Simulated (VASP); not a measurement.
## CaTiO₃ in VASP 6.6.1, single-point calculation

INCAR

```
PREC = Accurate
ENCUT = 520
IBRION = -1
EDIFF = 1E-7
NBANDS = 28
LASPH = .TRUE.
NSW = 0
ISIF = 2
LREAL = .FALSE.
LCHARG = .FALSE.
ALGO = Conjugate
LWAVE = .FALSE.
GGA = PE
NELM = 52
SIGMA = 0.01
ISMEAR = 0
```

KPOINTS

```
KPOINTS created by Atomic Simulation Environment
0
Gamma
6 6 6
0 0 0
```

POSCAR

```
Ca Ti O
 1.0000000000000000
     3.8520182937086798   -0.0000000000000000   -0.0000000000000000
    -0.0000000000000000    3.8520182937086798   -0.0000000000000000
    -0.0000000000000000   -0.0000000000000000    3.8520182937086798
 Ca  Ti  O
   1   1   3
Cartesian
  0.0000000000000000 -0.0000000000000000 -0.0000000000000000
  1.9260091468543399  1.9260091468543399  1.9260091468543399
  1.9260091468543399  1.9260091468543399 -0.0000000000000000
  1.9260091468543399 -0.0000000000000000  1.9260091468543399
 -0.0000000000000000  1.9260091468543399  1.9260091468543399
```

The recommended PBE PAW datasets give the neutral cell 40 valence electrons.

Command

```
mpirun -np 1 vasp_std
```

Question: How does this run end, and what does it give?

Answer: It converged. Results: gap between bands v and c on the k mesh 1.91 eV; least direct gap on the k mesh 2.35 eV; pressure 4.8 GPa. Band v is the last that the valence electrons fill when counted band by band, and c is the next.

OSZICAR

```
N       E                     dE             d eps       ncg     rms           ort
DAV:   1     0.483420892685E+03    0.48342E+03   -0.22185E+04   560   0.168E+03
DAV:   2     0.771875816318E+01   -0.47570E+03   -0.45786E+03   560   0.468E+02
DAV:   3    -0.471890477608E+02   -0.54908E+02   -0.54008E+02   560   0.150E+02
DAV:   4    -0.498162522923E+02   -0.26272E+01   -0.26229E+01   560   0.304E+01
DAV:   5    -0.498913660909E+02   -0.75114E-01   -0.75091E-01   560   0.474E+00
SDA:   6    -0.193646918875E+02    0.30527E+02   -0.75091E-01   560   0.108E+03   0.000E+00
CGA:   7    -0.361257400338E+02   -0.16761E+02   -0.16606E+02   560   0.101E+02  -0.454E+00
CGA:   8    -0.388719418365E+02   -0.27462E+01   -0.28201E+01   560   0.423E+01  -0.801E+00
CGA:   9    -0.397209606915E+02   -0.84902E+00   -0.85204E+00   560   0.119E+01  -0.113E+00
CGA:  10    -0.399365858242E+02   -0.21563E+00   -0.21573E+00   560   0.407E+00   0.248E-02
...
CGA:  35    -0.400822135190E+02   -0.11621E-06   -0.12471E-06   560   0.180E-06   0.716E-07
CGA:  36    -0.400822137558E+02   -0.23680E-06   -0.23519E-06   560   0.449E-06  -0.389E-07
CGA:  37    -0.400822141843E+02   -0.42856E-06   -0.42575E-06   560   0.114E-05  -0.133E-07
CGA:  38    -0.400822146485E+02   -0.46418E-06   -0.46919E-06   560   0.615E-06   0.860E-07
CGA:  39    -0.400822149520E+02   -0.30349E-06   -0.29950E-06   560   0.398E-06  -0.154E-06
CGA:  40    -0.400822150890E+02   -0.13697E-06   -0.13726E-06   560   0.351E-06   0.188E-07
CGA:  41    -0.400822152701E+02   -0.18115E-06   -0.18031E-06   560   0.201E-06   0.553E-07
CGA:  42    -0.400822153778E+02   -0.10772E-06   -0.10754E-06   560   0.144E-06  -0.115E-07
CGA:  43    -0.400822154081E+02   -0.30294E-07   -0.37214E-07   560   0.715E-07   0.347E-07
   1 F= -.40082215E+02 E0= -.40082215E+02  d E =-.500162E-23
```

On sound settings PBE gives a gap of 1.91 eV on its mesh and a pressure of 4.8 GPa for the intended cell.

The VASP run behind this (5 atoms in its input) took 66 s on one MPI rank of Intel Xeon Platinum 8488C. The host was shared with other jobs, which can slow a run.
